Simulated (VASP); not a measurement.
# BaSr (Fm-3m) in VASP: reference runs

Reference runs on BaSr: the cell as given.

Everything below comes from runs of VASP 6.6.1. Logs are shortened: lines on timing, memory, paths and dates and some standing lists are left out, and cuts for length are marked.

## (1) The structure

Symmetry: Fm-3m, No. 225, cubic system. Conventional cell: a = 6.551 Å, b = 6.551 Å, c = 6.551 Å, α = 90.00°, β = 90.00°, γ = 90.00°. Ba (site symmetry m-3m) is surrounded by 6 Sr at 3.28 Å. Sr (site symmetry m-3m) has 6 Ba at 3.28 Å as nearest neighbours.

The cell was built by a generator and needn't be a form met in nature.

## (2) Single point, PBE

The input, INCAR:

```
PREC     = Accurate       # precision mode
ENCUT    = 520            # plane-wave cutoff, eV
EDIFF    = 1E-7           # SCF threshold, eV
ISMEAR   = -1             # smearing method
SIGMA    = 0.05           # smearing width, eV
LREAL    = False          # projectors in reciprocal space
LASPH    = True           # aspherical terms in the spheres
NELM     = 60             # most SCF steps
ALGO     = Normal         # electronic algorithm
ISIF     = 2              # what is computed and relaxed
LWAVE    = False          # write WAVECAR
LCHARG   = False          # write CHGCAR
GGA      = PE             # functional
NBANDS   = 17             # bands
```

The input, KPOINTS:

```
Automatic mesh
0
Gamma
  7 7 7
```

The input, POSCAR:

```
BaSr
1.0
    0.0000000000      3.2755019900      3.2755019900
    3.2755019900      0.0000000000      3.2755019900
    3.2755019900      3.2755019900      0.0000000000
Ba Sr
1 1
Direct
    0.5000000000      0.5000000000      0.5000000000
    0.0000000000      0.0000000000      0.0000000000
```

Potentials or basis: VASP PAW PBE potentials, release 64 (Ba_sv, Sr_sv).

The run is started by

```
> cat potpaw_PBE.64/Ba_sv/POTCAR potpaw_PBE.64/Sr_sv/POTCAR > POTCAR
> mpirun -np 1 vasp_std > vasp.out
```

OUTCAR:

```text
PREC = Accurate
   ENCUT = 520
   EDIFF = 1E-7
   ISMEAR = -1
   LREAL = False
   LASPH = True
   NELM = 60
   ISIF = 2
   GGA = PE

 ion  position               nearest neighbor table
   1  0.500  0.500  0.500-   2 3.28   2 3.28   2 3.28   2 3.28   2 3.28   2 3.28
   2  0.000  0.000  0.000-   1 3.28   1 3.28   1 3.28   1 3.28   1 3.28   1 3.28

  LATTYP: Found a face centered cubic cell.
 ALAT       =     6.5510039800

  Lattice vectors:

 A1 = (   0.0000000000,   3.2755019900,   3.2755019900)
 A2 = (   3.2755019900,   0.0000000000,   3.2755019900)
 A3 = (   3.2755019900,   3.2755019900,   0.0000000000)

Analysis of symmetry for initial positions (statically):
=====================================================================
 Subroutine PRICEL returns:
 Original cell was already a primitive cell.

 Routine SETGRP: Setting up the symmetry group for a
 face centered cubic supercell.

 Subroutine GETGRP returns: Found 48 space group operations
 (whereof 48 operations were pure point group operations)
 out of a pool of 48 trial point group operations.

The static configuration has the point symmetry O_h .

Analysis of symmetry for dynamics (positions and initial velocities):
=====================================================================
 Subroutine PRICEL returns:
 Original cell was already a primitive cell.

 Routine SETGRP: Setting up the symmetry group for a
 face centered cubic supercell.

 Subroutine GETGRP returns: Found 48 space group operations
 (whereof 48 operations were pure point group operations)
 out of a pool of 48 trial point group operations.

The dynamic configuration has the point symmetry O_h .

 Subroutine INISYM returns: Found 48 space group operations
 (whereof 48 operations are pure point group operations),
 and found     1 'primitive' translations

----------------------------------------------------------------------------------------

                                     Primitive cell

  volume of cell :      70.2852

  direct lattice vectors                    reciprocal lattice vectors
     0.000000000  3.275501990  3.275501990    -0.152648358  0.152648358  0.152648358
     3.275501990  0.000000000  3.275501990     0.152648358 -0.152648358  0.152648358
     3.275501990  3.275501990  0.000000000     0.152648358  0.152648358 -0.152648358

  length of vectors
     4.632259338  4.632259338  4.632259338     0.264394712  0.264394712  0.264394712

  position of ions in fractional coordinates (direct lattice)
     0.500000000  0.500000000  0.500000000
     0.000000000  0.000000000  0.000000000

  ion indices of the primitive-cell ions
   primitive index   ion index
                 1           1
                 2           2

----------------------------------------------------------------------------------------

 KPOINTS: Automatic mesh

Automatic generation of k-mesh.
 Grid dimensions read from file:
 generate k-points for:    7    7    7

 Generating k-lattice:

  Cartesian coordinates                     Fractional coordinates (reciprocal lattice)
    -0.021806908  0.021806908  0.021806908     0.142857143  0.000000000  0.000000000
     0.021806908 -0.021806908  0.021806908     0.000000000  0.142857143  0.000000000
     0.021806908  0.021806908 -0.021806908     0.000000000  0.000000000  0.142857143

  Length of vectors
     0.037770673  0.037770673  0.037770673

  Shift w.r.t. Gamma in fractional coordinates (k-lattice)
     0.000000000  0.000000000  0.000000000

 Subroutine IBZKPT returns following result:
 ===========================================

 Found     20 irreducible k-points:

 Following reciprocal coordinates:
            Coordinates               Weight
  0.000000  0.000000  0.000000      1.000000
  0.142857  0.000000  0.000000      8.000000
  0.285714  0.000000  0.000000      8.000000
  0.428571  0.000000  0.000000      8.000000
  0.142857  0.142857  0.000000      6.000000
  0.285714  0.142857  0.000000     24.000000
[... 12 lines left out ...]
 -0.428571  0.428571  0.142857     24.000000
 -0.285714  0.428571  0.142857     24.000000
   k-points           NKPTS =     20   k-points in BZ     NKDIM =     20   number of bands    NBANDS=     17
   number of dos      NEDOS =    301   number of ions     NIONS =      2
   total plane-waves  NPLWV =  46656
   dimension x,y,z NGX =    36 NGY =   36 NGZ =   36
   dimension x,y,z NGXF=    72 NGYF=   72 NGZF=   72
   ions per type =               1   1
   NGX,Y,Z   is equivalent  to a cutoff of  12.92, 12.92, 12.92 a.u.
   NGXF,Y,Z  is equivalent  to a cutoff of  25.84, 25.84, 25.84 a.u.
 SYSTEM =  unknown system
   PREC   = accura    normal or accurate (medium, high low for compatibility)
   ISTART =      0    job   : 0-new  1-cont  2-samecut
   ICHARG =      2    charge: 1-file 2-atom 10-const
   ISPIN  =      1    spin polarized calculation?
   LNONCOLLINEAR =      F non collinear calculations
   LSORBIT =      F    spin-orbit coupling
   LASPH  =      T    aspherical Exc in radial PAW
   ENCUT  =  520.0 eV  38.22 Ry    6.18 a.u.   8.61  8.61  8.61*2*pi/ulx,y,z
   NELM   =     60;   NELMIN=  2; NELMDL= -5     # of ELM steps
   EDIFF  = 0.1E-06   stopping-criterion for ELM
   LREAL  =      F    real-space projection
   EDIFFG = 0.1E-05   stopping-criterion for IOM
   NSW    =      0    number of steps for IOM
   IBRION =     -1    ionic relax: 0-MD 1-quasi-New 2-CG
   NFREE  =      0    steps in history (QN), initial steepest desc. (CG)
   ISIF   =      2    stress and relaxation
   ISYM   =      2    0-nonsym 1-usesym 2-fastsym
   POTIM  = 0.5000    time-step for ionic-motion
   TEBEG  =    0.0;   TEEND  =   0.0 temperature during run
   PSTRESS=    0.0 pullay stress
   NELECT =      20.0000    total number of electrons
   NUPDOWN=      -1.0000    fix difference up-down
   EMIN   =  10.00;   EMAX   =-10.00  energy-range for DOS
   EFERMI =   0.00;   METHOD = LEGACY
   ISMEAR =    -1;   SIGMA  =   0.05  broadening in eV -4-tet -1-fermi 0-gaus
   EFERMI_NEDOS =   21; number of points for ismear=-14 and -15
   IALGO  =     38    algorithm
   IMIX   =      4    mixing-type and parameters
     AMIX     =   0.40;   BMIX     =  1.00
     AMIX_MAG =   1.60;   BMIX_MAG =  1.00
  volume/ion in A,a.u.               =      35.14       237.15
  Fermi-wavevector in a.u.,A,eV,Ry     =   1.076788  2.034835 15.775586  1.159473
  Thomas-Fermi vector in A             =   2.212682
   LORBIT       =      0    0 simple, 1 ext, 2 COOP (PROOUT), +10 PAW based schemes
   GGA     = PE    functional components
   LHFCALC =     F    Hartree Fock is set to
   AEXX    =    0.0000 exact exchange contribution
   IVDW    =     0    specifies the selected vdW correction
   LEPSILON=     F    determine dielectric tensor
   LRPA    =     F    only Hartree local field effects (RPA)
 non-spin polarized calculation
  energy-cutoff  :      520.00
  volume of cell :       70.29
 maximum number of plane-waves:      1917
   NGX = 17   NGY = 17   NGZ = 17

 number of electron      19.9999999 magnetization

 Free energy of the ion-electron system (eV)
  ---------------------------------------------------
  ext. energy  EPLUGINS =         0.00000000
  ---------------------------------------------------
  free energy    TOTEN  =        -1.68982003 eV

  energy without entropy =       -1.67200611  energy(sigma->0) =       -1.68091307

 E-fermi :   3.6623     XC(G=0):  -9.1942

 val. band max:        3.6428627275   @ k =   0.4286   0.0000   0.0000
 cond. band min:       3.6918729567   @ k =  -0.4286   0.2857   0.0000
 fundamental gap:      0.0490102292
 Fermi energy:         3.6623366817

 k-point     1 :       0.0000    0.0000    0.0000
  band No.  band energies     occupation
      1     -32.5637      2.00000
      2     -24.7345      2.00000
      3     -14.6950      2.00000
      4     -14.6950      2.00000
      5     -14.6950      2.00000
      6      -9.8474      2.00000
[... 9 lines left out ...]
     16      11.3094      0.00000
     17      11.3094      0.00000

 k-point     2 :       0.1429    0.0000    0.0000
  band No.  band energies     occupation
      1     -32.5616      2.00000
      2     -24.7357      2.00000
      3     -14.6923      2.00000
      4     -14.6906      2.00000
      5     -14.6906      2.00000
      6      -9.9445      2.00000
[... 9 lines left out ...]
     16      10.2083      0.00000
     17      10.6287      0.00000

 k-point     3 :       0.2857    0.0000    0.0000
  band No.  band energies     occupation
      1     -32.5567      2.00000
      2     -24.7383      2.00000
      3     -14.6863      2.00000
      4     -14.6806      2.00000
      5     -14.6806      2.00000
      6     -10.1518      2.00000
[... 9 lines left out ...]
     16       9.1181      0.00000
     17       9.1181      0.00000

 k-point     4 :       0.4286    0.0000    0.0000
  band No.  band energies     occupation
      1     -32.5527      2.00000
      2     -24.7405      2.00000
      3     -14.6813      2.00000
      4     -14.6724      2.00000
      5     -14.6724      2.00000
      6     -10.3086      2.00000
[... 9 lines left out ...]
     16       7.7453      0.00000
     17       7.7453      0.00000
[... 263 lines left out ...]
      1     -32.5510      2.00000
      2     -24.7305      2.00000
      3     -14.7853      2.00000
      4     -14.7599      2.00000
      5     -14.6734      2.00000
      6     -10.1820      2.00000
[... 9 lines left out ...]
     16       7.3175      0.00000
     17       8.5858      0.00000

 k-point    19 :      -0.4286    0.4286    0.1429
  band No.  band energies     occupation
      1     -32.5503      2.00000
      2     -24.7229      2.00000
      3     -14.8510      2.00000
      4     -14.7981      2.00000
      5     -14.7101      2.00000
      6     -10.0497      2.00000
[... 9 lines left out ...]
     16       7.7878      0.00000
     17       8.0131      0.00000

 k-point    20 :      -0.2857    0.4286    0.1429
  band No.  band energies     occupation
      1     -32.5498      2.00000
      2     -24.7247      2.00000
      3     -14.8490      2.00000
      4     -14.8029      2.00000
      5     -14.6758      2.00000
      6     -10.1287      2.00000
[... 9 lines left out ...]
     16       8.1172      0.00000
     17       8.4822      0.00000

------------------------ aborting loop because EDIFF is reached ----------------------------------------

  FORCE on cell =-STRESS in cart. coord.  units (eV):
  Direction    XX          YY          ZZ          XY          YZ          ZX
  --------------------------------------------------------------------------------------
  -------------------------------------------------------------------------------------
  Total        4.7337923      4.7337923      4.7337923      0.0000000      0.0000000     -0.0000000
  in kB      107.9086320    107.9086320    107.9086320      0.0000000      0.0000000     -0.0000000
  external PRESSURE =     107.9086320 kB  Pullay stress =       0.0000000 kB

 VOLUME and BASIS-vectors are now :
 -----------------------------------------------------------------------------
  energy-cutoff  :      520.00
  volume of cell :       70.29
      direct lattice vectors                 reciprocal lattice vectors
     0.000000000  3.275501990  3.275501990    -0.152648358  0.152648358  0.152648358
     3.275501990  0.000000000  3.275501990     0.152648358 -0.152648358  0.152648358
     3.275501990  3.275501990  0.000000000     0.152648358  0.152648358 -0.152648358

 POSITION                                       TOTAL-FORCE (eV/Angst)
 -----------------------------------------------------------------------------------
      3.27550      3.27550      3.27550        -0.000000      0.000000      0.000000
      0.00000      0.00000      0.00000         0.000000     -0.000000     -0.000000
 -----------------------------------------------------------------------------------
    total drift:                                0.000000      0.000000      0.000000

  FREE ENERGIE OF THE ION-ELECTRON SYSTEM (eV)
  ---------------------------------------------------
  free  energy   TOTEN  =        -1.6898200301 eV

  energy  without entropy=       -1.6720061097  energy(sigma->0) =       -1.68091307
```

It took 12 s on 1 thread of Intel Xeon 6975P-C (Granite Rapids), shared host; peak memory 0.21 GiB.

What came out:

- Free energy: -1.6898 eV
- Pressure: 10.8 GPa
- Band gap on the k mesh: none (metal or under the smearing width)

The run has no spin-orbit coupling, so splittings on Ba are missing.
